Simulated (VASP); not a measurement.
# SbI (P1) in VASP: further runs, part 2 of 2

VASP 6.6.1. Earlier steps stand in the parts before.

### Step 4. Single point, PBE

File INCAR:

```
PREC     = Accurate       # precision mode
ENCUT    = 520            # plane-wave cutoff, eV
EDIFF    = 1E-6           # SCF threshold, eV
ISMEAR   = 1              # smearing method
SIGMA    = 0.15           # smearing width, eV
LREAL    = False          # projectors in reciprocal space
LASPH    = True           # aspherical terms in the spheres
NELM     = 100            # most SCF steps
ALGO     = Normal         # electronic algorithm
ISIF     = 2              # what is computed and relaxed
LWAVE    = False          # write WAVECAR
LCHARG   = False          # write CHGCAR
GGA      = PE             # functional
NBANDS   = 20             # bands
```

File KPOINTS:

```
regular mesh
0
Gamma
  4 4 2
```

File POSCAR:

```
SbI
1.0
    2.5061630000      4.1327580000      0.0187030000
   -2.4071510000      4.0755930000     -0.0730620000
    0.1215190000     -0.0415600000      6.6903190000
I Sb
2 2
Direct
    0.9751752352      0.0293899762      0.9881336881
    1.0013341654      0.9814388984      0.4795545528
    0.3118746515      0.3504671159      0.2492248631
    0.6877159155      0.6732048741      0.7836025971
```

Potentials or basis: VASP PAW PBE potentials, release 64 (I, Sb).

Started as:

```
cat potpaw_PBE.64/I/POTCAR potpaw_PBE.64/Sb/POTCAR > POTCAR
mpirun -np 1 vasp_std > vasp.out
```

OUTCAR:

```text
PREC = Accurate
   ENCUT = 520
   EDIFF = 1E-6
   ISMEAR = 1
   LREAL = False
   LASPH = True
   NELM = 100
   ISIF = 2
   GGA = PE

 ion  position               nearest neighbor table
   1  0.975  0.029  0.988-   4 2.96   4 3.06   3 3.20   3 3.28   4 3.30   2 3.30   3 3.39   2 3.40

   2  0.001  0.981  0.480-   3 3.00   3 3.21   4 3.28   1 3.30   3 3.36   1 3.40   4 3.47   4 3.60

   3  0.312  0.350  0.249-   2 3.00   1 3.20   2 3.21   1 3.28   2 3.36   1 3.39
   4  0.688  0.673  0.784-   1 2.96   1 3.06   2 3.28   1 3.30   2 3.47   2 3.60

[... 658 lines left out ...]
  Direction    XX          YY          ZZ          XY          YZ          ZX
  --------------------------------------------------------------------------------------
  -------------------------------------------------------------------------------------
  Total        1.2882843      2.2743269      8.9107279     -0.3257116      0.4959994     -0.3369371
  in kB       15.3074363     27.0236259    105.8775569     -3.8701161      5.8934809     -4.0034980
  external PRESSURE =      49.4028731 kB  Pullay stress =       0.0000000 kB

 VOLUME and BASIS-vectors are now :
 -----------------------------------------------------------------------------
  energy-cutoff  :      520.00
  volume of cell :      134.84
      direct lattice vectors                 reciprocal lattice vectors
     2.506163000  4.132758000  0.018703000     0.202194537  0.119368797 -0.002931028
    -2.407151000  4.075593000 -0.073062000    -0.205059153  0.124330425  0.004496909
     0.121519000 -0.041560000  6.690319000    -0.002804601  0.001024058  0.149527006

 POSITION                                       TOTAL-FORCE (eV/Angst)
 -----------------------------------------------------------------------------------
      2.49328      4.10888      6.62702         0.003967      0.177239      0.070970
     -2.30085      3.98553      3.13669        -0.019661      0.091912      0.773302
     -0.03173      2.70691      1.64762         0.023609      0.078222     -0.297729
      0.19825      5.55331      5.20623        -0.007916     -0.347373     -0.546544
 -----------------------------------------------------------------------------------
    total drift:                               -0.000014      0.000092      0.000049

  FREE ENERGIE OF THE ION-ELECTRON SYSTEM (eV)
  ---------------------------------------------------
  free  energy   TOTEN  =        -8.6026597319 eV

  energy  without entropy=       -8.6006817588  energy(sigma->0) =       -8.60200041
```

OSZICAR:

```text
N       E                     dE             d eps       ncg     rms          rms(c)
DAV:   1     0.120683542159E+03    0.12068E+03   -0.84831E+03   800   0.949E+02
DAV:   2     0.685749454853E+00   -0.12000E+03   -0.11672E+03  1080   0.158E+02
DAV:   3    -0.844920121770E+01   -0.91350E+01   -0.89982E+01   996   0.470E+01
DAV:   4    -0.861264709493E+01   -0.16345E+00   -0.16336E+00  1044   0.723E+00
DAV:   5    -0.861450164538E+01   -0.18546E-02   -0.18545E-02   928   0.801E-01    0.135E+01
DAV:   6    -0.860067292410E+01    0.13829E-01   -0.38504E-02   912   0.935E-01    0.823E+00
DAV:   7    -0.860320784090E+01   -0.25349E-02   -0.40644E-02   920   0.950E-01    0.527E-01
DAV:   8    -0.860265990722E+01    0.54793E-03   -0.38368E-03   876   0.310E-01    0.372E-01
DAV:   9    -0.860268961266E+01   -0.29705E-04   -0.14235E-03   940   0.147E-01    0.100E-01
DAV:  10    -0.860265191463E+01    0.37698E-04   -0.41926E-04   904   0.682E-02    0.418E-02
DAV:  11    -0.860265484163E+01   -0.29270E-05   -0.21391E-05   932   0.229E-02    0.137E-02
DAV:  12    -0.860265904531E+01   -0.42037E-05   -0.56494E-06   908   0.110E-02    0.443E-03
DAV:  13    -0.860265973192E+01   -0.68661E-06   -0.17662E-06   752   0.558E-03
   1 F= -.86026597E+01 E0= -.86020004E+01  d E =-.197797E-02
```

It took 22 s on 1 thread of Intel Xeon 6975P-C (Granite Rapids), shared host; peak memory 0.25 GiB.

What came out:

* Free energy: -8.6027 eV
* Pressure: 4.9 GPa
* Largest force: 0.779 eV/Å
* Band gap on the k mesh: none (metal or under the smearing width)

Forces in eV/Å, atoms in the order of the input:
```
I    0.004  0.177  0.071
I   -0.020  0.092  0.773
Sb   0.024  0.078 -0.298
Sb  -0.008 -0.347 -0.547
```

Levels at points of the mesh, in eV from the Fermi level:
| k point | band 9 | band 10 | band 11 | band 12 | band 13 | band 14 | band 15 | band 16 |
| --- | --- | --- | --- | --- | --- | --- | --- | --- |
| (0.00, 0.00, 0.00) | -3.11 | -1.70 | -1.49 | -1.48 | -1.11 | 0.77 | 1.21 | 1.61 |
| (0.50, 0.00, 0.00) | -2.69 | -1.57 | -1.23 | -0.80 | -0.48 | 1.48 | 1.92 | 2.41 |
| (0.00, 0.50, 0.00) | -2.68 | -1.80 | -0.95 | -0.75 | -0.47 | 1.81 | 2.13 | 2.48 |
| (0.50, 0.50, 0.00) | -2.71 | -1.52 | -1.27 | -0.89 | -0.33 | 2.01 | 2.12 | 2.32 |
| (0.00, 0.00, 0.50) | -3.61 | -3.39 | -0.87 | -0.42 | -0.22 | -0.17 | 0.04 | 0.36 |
| (0.50, 0.00, 0.50) | -3.79 | -3.59 | -0.18 | 0.27 | 0.79 | 1.05 | 1.13 | 1.47 |
| (0.00, 0.50, 0.50) | -3.84 | -3.72 | -0.04 | 0.33 | 0.71 | 1.06 | 1.40 | 1.56 |
| (0.50, 0.50, 0.50) | -3.77 | -3.64 | 0.02 | 0.16 | 0.78 | 1.12 | 1.24 | 1.53 |

Caveat: the k mesh is coarse (spacing up to 0.47 Å⁻¹), so the values aren't converged. Spin-orbit coupling is left out, which matters for the levels of I, Sb.

### Step 5. Molecular dynamics, PBE

File INCAR:

```
SYSTEM = SbI
PREC = Accurate ; ENCUT = 520
EDIFF = 1E-5 ; ISMEAR = 1
SIGMA = 0.15 ; LREAL = .FALSE.
LASPH = .TRUE. ; NELM = 80
ALGO = Fast ; ISIF = 2
LWAVE = .FALSE. ; LCHARG = .FALSE.
GGA = PE ; IBRION = 0
NSW = 30 ; POTIM = 1.0
TEBEG = 300.0 ; TEEND = 300.0
ISYM = 0 ; NELMIN = 4
RANDOM_SEED = 425273 0 0 ; MDALGO = 1
ANDERSEN_PROB = 0.0
```

File KPOINTS:

```
Automatic mesh
0
G
  4 4 2
  0 0 0
```

File POSCAR:

```
SbI
1.0
    2.5061630000      4.1327580000      0.0187030000
   -2.4071510000      4.0755930000     -0.0730620000
    0.1215190000     -0.0415600000      6.6903190000
I Sb
2 2
Direct
    0.9731540000      0.0442780000      0.9848360000
    0.9898890000      0.9773630000      0.4782540000
    0.3291470000      0.3401350000      0.2518770000
    0.6844790000      0.6722680000      0.7857430000
```

Started as:

```
cat potpaw_PBE.64/I/POTCAR potpaw_PBE.64/Sb/POTCAR > POTCAR
mpirun -np 1 vasp_std > vasp.out
```

Wall time 2.9 min (1 thread of Intel Xeon 6975P-C (Granite Rapids), shared host); peak memory 0.32 GiB.

The path:
```csv
step,potential energy change (eV),largest force (eV/Å),pressure (GPa),volume (Å³),temperature (K)
1,0.0000,0.7184,5.04,134.84,300
2,0.0001,0.7025,5.04,134.84,300
3,0.0001,0.6864,5.03,134.84,300
4,0.0001,0.6708,5.03,134.84,300
5,0.0001,0.6543,5.03,134.84,300
6,0.0001,0.6376,5.03,134.84,300
7,0.0000,0.6183,5.03,134.84,300
8,-0.0001,0.6150,5.03,134.84,300
9,-0.0002,0.6115,5.03,134.84,300
10,-0.0003,0.6083,5.03,134.84,301
11,-0.0005,0.6045,5.03,134.84,301
12,-0.0007,0.6011,5.02,134.84,302
13,-0.0008,0.5975,5.02,134.84,302
14,-0.0010,0.5938,5.02,134.84,302
15,-0.0012,0.5901,5.02,134.84,303
16,-0.0015,0.5861,5.01,134.84,304
17,-0.0017,0.5820,5.01,134.84,304
18,-0.0019,0.5783,5.01,134.84,305
19,-0.0022,0.5742,5.00,134.84,306
20,-0.0024,0.5876,5.00,134.84,306
21,-0.0027,0.6058,5.00,134.84,307
22,-0.0030,0.6214,4.99,134.84,308
23,-0.0033,0.6407,4.99,134.84,308
24,-0.0036,0.6552,4.98,134.84,309
25,-0.0039,0.6742,4.98,134.84,310
26,-0.0043,0.6876,4.97,134.84,311
27,-0.0046,0.7069,4.97,134.84,312
28,-0.0050,0.7191,4.96,134.84,313
29,-0.0054,0.7339,4.96,134.84,314
30,-0.0058,0.7489,4.95,134.84,315
```

Caveat: the k mesh is coarse (spacing up to 0.47 Å⁻¹), so the values aren't converged. Spin-orbit coupling is left out, which matters for the levels of I, Sb.
